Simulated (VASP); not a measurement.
Calculation: rev-vdW-DF2, VASP's PBE PAW potentials (set 64) (plane waves; VASP).

VASP input:

INCAR:
```
AGGAC  =  0.0
ALGO  =  Normal
EDIFF  =  1E-7
ENCUT  =  520
GGA  =  MK
ICHARG  =  11
ISMEAR  =  0
LASPH  =  T
LCHARG  =  F
LMAXMIX  =  4
LORBIT  =  11
LREAL  =  F
LUSE_VDW  =  T
LWAVE  =  F
NELM  =  100
PARAM1  =  0.1234568
PARAM2  =  0.7114
PREC  =  Accurate
SIGMA  =  0.05
SYSTEM  =  Pb
ZAB_VDW  =  -1.8867
```

### KPOINTS
```
k-points along high-symmetry lines
15
Line-mode
Reciprocal
  0.000000   0.000000   0.000000 ! GAMMA
  0.500000   0.000000   0.500000 ! X

  0.500000   0.000000   0.500000 ! X
  0.625000   0.250000   0.625000 ! U

  0.375000   0.375000   0.750000 ! K
  0.000000   0.000000   0.000000 ! GAMMA

  0.000000   0.000000   0.000000 ! GAMMA
  0.500000   0.500000   0.500000 ! L

  0.500000   0.500000   0.500000 ! L
  0.500000   0.250000   0.750000 ! W

  0.500000   0.250000   0.750000 ! W
  0.500000   0.000000   0.500000 ! X
```

File POSCAR:
```
Pb
1
    0.0000000000     2.4899357914     2.4899357914
    2.4899357914    -0.0000000000     2.4899357914
    2.4899357914     2.4899357914     0.0000000000
Pb
1
Direct
  0.0000000000   0.0000000000   0.0000000000
```

POTCAR, in this order: Pb_d (PBE.64 set). Program: vasp_std. Read from the step before: CHGCAR.

The resulting files:

**OSZICAR**
```
       N       E                     dE             d eps       ncg     rms          rms(c)
DAV:   1     0.109846933977E+03    0.10985E+03   -0.74628E+03  1995   0.149E+03
DAV:   2     0.371289606951E+01   -0.10613E+03   -0.10421E+03  2052   0.335E+02
DAV:   3    -0.101408657285E+01   -0.47270E+01   -0.46987E+01  2354   0.824E+01
DAV:   4    -0.111525917237E+01   -0.10117E+00   -0.10073E+00  2357   0.128E+01
DAV:   5    -0.111978088532E+01   -0.45217E-02   -0.45215E-02  2540   0.243E+00
DAV:   6    -0.111997780763E+01   -0.19692E-03   -0.19692E-03  2682   0.406E-01
DAV:   7    -0.111997950304E+01   -0.16954E-05   -0.16946E-05  2550   0.384E-02
DAV:   8    -0.111997952439E+01   -0.21350E-07   -0.21194E-07  1948   0.475E-03
   1 F= -.11199795E+01 E0= -.11192077E+01  d E =-.154370E-02
```

File OUTCAR:
```
 val. band max:        7.1810606198   @ k =   0.3214   0.0000   0.3214

 cond. band min:       7.2662527376   @ k =   0.5000   0.2500   0.7500



 k-point     1 :       0.0000    0.0000    0.0000
  band No.  band energies     occupation
      1     -10.0560      2.00000
      2     -10.0560      2.00000
      3     -10.0560      2.00000
      4      -9.9223      2.00000
      5      -9.9223      2.00000
      6      -4.7018      2.00000
      7      14.1414      0.00000
      8      14.1414      0.00000
      9      14.1414      0.00000
     10      16.8460      0.00000
     11      18.2034      0.00000

 k-point     2 :       0.0357    0.0000    0.0357
  band No.  band energies     occupation
      1     -10.0580      2.00000
      2     -10.0526      2.00000
      3     -10.0526      2.00000
      4      -9.9243      2.00000
      5      -9.9208      2.00000
      6      -4.6698      2.00000
      7      13.9060      0.00000
      8      13.9947      0.00000
      9      13.9947      0.00000
     10      16.7108      0.00000
     11      18.4723      0.00000

 k-point     3 :       0.0714    0.0000    0.0714
  band No.  band energies     occupation
      1     -10.0637      2.00000
      2     -10.0423      2.00000
      3     -10.0423      2.00000
      4      -9.9302      2.00000
      5      -9.9165      2.00000
      6      -4.5738      2.00000
      7      13.3283      0.00000
      8      13.6081      0.00000
      9      13.6081      0.00000
     10      16.3902      0.00000
     11      19.0442      0.00000

 k-point     4 :       0.1071    0.0000    0.1071
  band No.  band energies     occupation
      1     -10.0730      2.00000
      2     -10.0256      2.00000
      3     -10.0256      2.00000
      4      -9.9401      2.00000
      5      -9.9095      2.00000
      6      -4.4138      2.00000
      7      12.5886      0.00000
      8      13.0841      0.00000
      9      13.0841      0.00000
     10      16.0040      0.00000
...
```

The density is held fixed in this step, so its total energy and stress have no physical meaning. Unless said otherwise, spin-orbit coupling is left out, though it shifts the bands of the heavy elements here.

The crystal is Pb in the fcc structure, a metal. The "val. band max" and "cond. band min" lines therefore mark no gap: they are only the sampled levels just below and above the Fermi level found from the k-points on this path. It was relaxed first.
